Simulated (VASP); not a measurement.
# C (an interface model) in VASP: notebook, part 2 of 2

VASP 6.6.1. The steps go on from the part before.

## 3. Single point, PBE

This run uses another cell than the first one, of 5.71 Å³/atom.

Input file INCAR:

```
SYSTEM = C
PREC = Accurate ; ENCUT = 520
EDIFF = 1E-6 ; ISMEAR = 0
SIGMA = 0.03 ; LREAL = .False.
LASPH = .True. ; NELM = 120
ALGO = Normal ; ISIF = 2
LWAVE = .False. ; LCHARG = .False.
GGA = PE ; NBANDS = 46
GGA_COMPAT = .False.
```

Input file KPOINTS:

```
regular mesh
0
Gamma
  8 8 2
  0 0 0
```

Input file POSCAR:

```
C
1.0
    2.5255209870      0.0000000290      0.0000000000
   -1.2627605186      2.1871653180      0.0000000000
    0.0000000000      0.0000000000     16.5508287553
C
16
Direct
    0.0000000000      0.0000000000      0.0001707105
    0.0000000000      0.0000000000      0.0948890751
    0.3333333333      0.6666666667      0.1262815711
    0.3333333333      0.6666666667      0.2196215750
    0.6666666667      0.3333333333      0.2507896763
    0.6666666667      0.3333333333      0.3442188886
    0.0000000000      0.0000000000      0.3753654359
    0.0000000000      0.0000000000      0.4688025480
    0.3333333333      0.6666666667      0.4999475546
    0.3333333333      0.6666666667      0.5933846667
    0.6666666667      0.3333333333      0.6245312140
    0.6666666667      0.3333333333      0.7179604263
    0.0000000000      0.0000000000      0.7491285276
    0.0000000000      0.0000000000      0.8424685315
    0.3333333333      0.6666666667      0.8738610275
    0.3333333333      0.6666666667      0.9685793921
```

Potentials or basis: VASP PAW PBE potentials, release 64 (C).

Command:

```console
cat potpaw_PBE.64/C/POTCAR > POTCAR
mpirun -np 1 vasp_std > vasp.out
```

OUTCAR:

```text
SYSTEM = C
   PREC = Accurate
   ENCUT = 520
   EDIFF = 1E-6
   ISMEAR = 0
   LREAL = .False.
   LASPH = .True.
   NELM = 120
   ISIF = 2
   GGA = PE

 ion  position               nearest neighbor table
   1  0.000  0.000  0.000-  16 1.55  16 1.55  16 1.55   2 1.57
   2  0.000  0.000  0.095-   3 1.55   3 1.55   3 1.55   1 1.57
   3  0.333  0.667  0.126-   4 1.54   2 1.55   2 1.55   2 1.55
   4  0.333  0.667  0.220-   3 1.54   5 1.55   5 1.55   5 1.55
   5  0.667  0.333  0.251-   6 1.55   4 1.55   4 1.55   4 1.55
   6  0.667  0.333  0.344-   5 1.55   7 1.55   7 1.55   7 1.55
[... 8 lines left out ...]
  15  0.333  0.667  0.874-  14 1.55  14 1.55  14 1.55  16 1.57
  16  0.333  0.667  0.969-   1 1.55   1 1.55   1 1.55  15 1.57

  LATTYP: Found a hexagonal cell.
 ALAT       =     2.5255209870
 C/A-ratio  =     6.5534314862

  Lattice vectors:

 A1 = (   2.5255209870,   0.0000000290,   0.0000000000)
 A2 = (  -1.2627605186,   2.1871653180,   0.0000000000)
 A3 = (   0.0000000000,   0.0000000000,  16.5508287553)

Analysis of symmetry for initial positions (statically):
[... 203 lines left out ...]
 fundamental gap:      4.2676037452
 Fermi energy:         9.8762160582

 k-point     1 :       0.0000    0.0000    0.0000
  band No.  band energies     occupation
      1     -11.7652      2.00000
      2     -11.3543      2.00000
      3     -11.3088      2.00000
      4     -10.0612      2.00000
      5     -10.0591      2.00000
      6      -8.0293      2.00000
[... 929 lines left out ...]
     43      20.1990      0.00000
     44      20.3757      0.00000
 [bands above 44 left out]

------------------------ aborting loop because EDIFF is reached ----------------------------------------

  FORCE on cell =-STRESS in cart. coord.  units (eV):
  Direction    XX          YY          ZZ          XY          YZ          ZX
  --------------------------------------------------------------------------------------
  -------------------------------------------------------------------------------------
  Total       -0.6521865     -0.6521865      0.3845789     -0.0000000     -0.0000000      0.0000000
  in kB      -11.4295748    -11.4295748      6.7397480     -0.0000000     -0.0000000      0.0000000
  external PRESSURE =      -5.3731339 kB  Pullay stress =       0.0000000 kB

 VOLUME and BASIS-vectors are now :
 -----------------------------------------------------------------------------
  energy-cutoff  :      520.00
  volume of cell :       91.42
      direct lattice vectors                 reciprocal lattice vectors
     2.525520987  0.000000029  0.000000000     0.395957903  0.228606408  0.000000000
    -1.262760519  2.187165318  0.000000000    -0.000000005  0.457212807  0.000000000
     0.000000000  0.000000000 16.550828755     0.000000000  0.000000000  0.060419935

 POSITION                                       TOTAL-FORCE (eV/Angst)
 -----------------------------------------------------------------------------------
      0.00000      0.00000      0.00283        -0.000000      0.000000      0.002873
      0.00000      0.00000      1.57049         0.000000      0.000000      0.002322
     -0.00000      1.45811      2.09006        -0.000000      0.000000     -0.007630
     -0.00000      1.45811      3.63492         0.000000      0.000000      0.008725
      1.26276      0.72906      4.15078        -0.000000      0.000000     -0.003966
      1.26276      0.72906      5.69711        -0.000000      0.000000     -0.001041
[... 8 lines left out ...]
     -0.00000      1.45811     14.46312        -0.000000      0.000000     -0.002322
     -0.00000      1.45811     16.03079         0.000000     -0.000000     -0.002873
 -----------------------------------------------------------------------------------
    total drift:                                0.000000     -0.000000     -0.000007

  FREE ENERGIE OF THE ION-ELECTRON SYSTEM (eV)
  ---------------------------------------------------
  free  energy   TOTEN  =      -145.3952497978 eV

  energy  without entropy=     -145.3952497978  energy(sigma->0) =     -145.39524980
```

stdout:

```text
POSCAR found type information on POSCAR C
 POSCAR found :  1 types and      16 ions
 scaLAPACK will be used
 LDA part: xc-table for (Slater+PW92), standard interpolation
 POSCAR, INCAR and KPOINTS ok, starting setup
 FFT: planning ... GRIDC
 FFT: planning ... GRID_SOFT
 FFT: planning ... GRID
 WAVECAR not read
 entering main loop
```

Run time: 95 s. Hardware: 1 thread of Intel Xeon 8481C, shared host; peak memory 0.22 GiB.

What came out:

- Free energy: -145.3952 eV
- Pressure: -0.5 GPa
- Largest force: 0.009 eV/Å
- Band gap on the k mesh: 4.27 eV (least direct gap 5.35 eV)

Forces on the atoms (eV/Å):
```
C    0.000  0.000  0.003
C    0.000  0.000  0.002
C    0.000  0.000 -0.008
C    0.000  0.000  0.009
C    0.000  0.000 -0.004
C    0.000  0.000 -0.001
C    0.000  0.000  0.000
C    0.000  0.000  0.000
C    0.000  0.000  0.000
C    0.000  0.000  0.000
C    0.000  0.000  0.001
C    0.000  0.000  0.004
C    0.000  0.000 -0.009
C    0.000  0.000  0.008
C    0.000  0.000 -0.002
C    0.000  0.000 -0.003
```

Stress tensor (GPa, compression positive):
```
-1.14  0.00  0.00
 0.00 -1.14  0.00
 0.00  0.00  0.67
```

## 4. Single point, PBE

This run uses another cell than the first one, of 5.71 Å³/atom.

Input file INCAR:

```
PREC = Accurate
ENCUT = 520
EDIFF = 1E-6
ISMEAR = 0
SIGMA = 0.03
LREAL = F
LASPH = T
NELM = 120
ALGO = Normal
ISIF = 2
LWAVE = F
LCHARG = F
GGA = PE
NBANDS = 46
GGA_COMPAT = F
```

Input file KPOINTS:

```
regular mesh
0
Gamma
  12 12 2
```

POSCAR is that of step 3.

Command:

```console
cat potpaw_PBE.64/C/POTCAR > POTCAR
mpirun -np 1 vasp_std > vasp.out
```

Wall time 3.1 min (1 thread of Intel Xeon 8481C, shared host); peak memory 0.26 GiB.

The run converged. Its results:

```yaml
Free_energy: -145.3987 eV
Pressure: -0.5 GPa
Largest_force: 0.008 eV/Å
Band_gap_on_the_k_mesh: 4.24 eV (least direct gap 5.35 eV)
```

Forces on the atoms (eV/Å):
```
C    0.000  0.000  0.004
C    0.000  0.000  0.001
C    0.000  0.000 -0.007
C    0.000  0.000  0.008
C    0.000  0.000 -0.003
C    0.000  0.000 -0.002
C    0.000  0.000  0.000
C    0.000  0.000 -0.001
C    0.000  0.000  0.001
C    0.000  0.000  0.000
C    0.000  0.000  0.002
C    0.000  0.000  0.003
C    0.000  0.000 -0.008
C    0.000  0.000  0.007
C    0.000  0.000 -0.001
C    0.000  0.000 -0.004
```

Stress tensor (GPa, compression positive):
```
-1.16  0.00  0.00
 0.00 -1.16  0.00
 0.00  0.00  0.69
```

Levels at points of the mesh, in eV from the valence-band top:
| k point | band 28 | band 29 | band 30 | band 31 | band 32 | band 33 | band 34 | band 35 | band 36 | band 37 |
| --- | --- | --- | --- | --- | --- | --- | --- | --- | --- | --- |
| (0.00, 0.00, 0.00) | -0.64 | -0.64 | -0.12 | 0.00 | 0.00 | 5.35 | 5.35 | 5.54 | 6.14 | 6.14 |
| (0.50, 0.00, 0.00) | -3.78 | -3.59 | -3.57 | -3.23 | -2.87 | 4.60 | 4.87 | 4.91 | 5.30 | 5.97 |
| (0.00, 0.00, 0.50) | -0.81 | -0.25 | -0.25 | -0.14 | -0.14 | 5.49 | 5.49 | 5.74 | 5.74 | 5.91 |
| (0.50, 0.00, 0.50) | -4.23 | -4.10 | -3.09 | -3.07 | -3.06 | 4.64 | 4.73 | 5.00 | 5.36 | 5.38 |

## 5. Summary

| cell | k mesh | gap on the mesh (eV) | pressure (GPa) | largest force (eV/Å) |
| --- | --- | --- | --- | --- |
| a = 2.526, b = 2.526, c = 16.497 Å, angles 90.0, 90.0, 120.0°, 16 atoms, atomic positions A | 8 × 8 × 2 | 4.27 | 0.9 | 0.32 |
| a = 2.526, b = 2.526, c = 16.551 Å, angles 90.0, 90.0, 120.0°, 16 atoms, atomic positions B | 8 × 8 × 2 | 4.27 | -0.5 | 0.01 |
| a = 2.526, b = 2.526, c = 16.551 Å, angles 90.0, 90.0, 120.0°, 16 atoms, atomic positions B | 12 × 12 × 2 | 4.24 | -0.5 | 0.01 |

Alike in all rows: task single point; level PBE; potentials or basis VASP PAW PBE potentials, release 64 (C); no spin polarisation; cutoff (eV) 520; smearing gaussian 0.03 eV.

Absolute energies hang on the potentials; compare differences alone.
